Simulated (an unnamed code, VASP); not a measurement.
# Two plane-wave programs on Sb2TeWCl6 (a cell with a defect)

```
W Sb Cl Te
1.0
     0.00336    5.04744    5.09249
     5.05308    0.02612    5.06972
     5.06317    5.03475    0.01604
W Sb Cl Te
1 2 6 1
Cartesian
  4.8500 0.2115 4.8385
  2.2967 2.6497 2.4137
  7.7326 7.6023 7.7539
  7.5958 4.9557 5.1473
  5.2143 7.5121 4.8521
  2.5052 4.9768 5.0892
  5.1032 2.5853 5.1034
  4.6790 5.2558 7.9247
  5.1375 5.2662 2.2565
  4.5454 5.1661 5.4144
```

The cell was built by a generator and needn't be a form met in nature.

Alike in both runs: task single point; functional r2SCAN; k mesh 3 × 3 × 3; occupations tetrahedron; no spin polarisation.

|  | VASP | unnamed code |
| --- | --- | --- |
| version | VASP 6.6.1 | unnamed code |
| potentials or method | VASP PAW PBE potentials, release 64 (W_sv, Sb, Cl, Te) | PAW plane waves |
| plane-wave cutoff (eV) | 520 | 500 |
| valence electrons in the cell | 72 | 102 |

|  | VASP | unnamed code | unnamed code less VASP |
| --- | --- | --- | --- |
| pressure (GPa) | 8.0 | 8.0 | -0.01 |
| largest component of the traceless stress (GPa) | 6.82 | 6.82 | -0.005 |
| rms of the force components (eV/Å) | 2.218 | 2.222 | +0.0041 |

Atom by atom the forces differ by 0.015 eV/Å (rms over components). With one functional, cell and mesh, what is left measures potentials, basis and numerics. The two sets of potentials don't hold the same shells in valence. The unnamed code warned: «band_table_not_solved_further».

Caveats: the k mesh is coarse (spacing up to 0.36 Å⁻¹), so the values aren't converged; the PAW data sets were made with another functional, which shifts forces and pressure a little (VASP); tetrahedron occupations give inexact forces and stress in metals. Spin-orbit coupling is left out, which matters for the levels of Sb, Te, W.
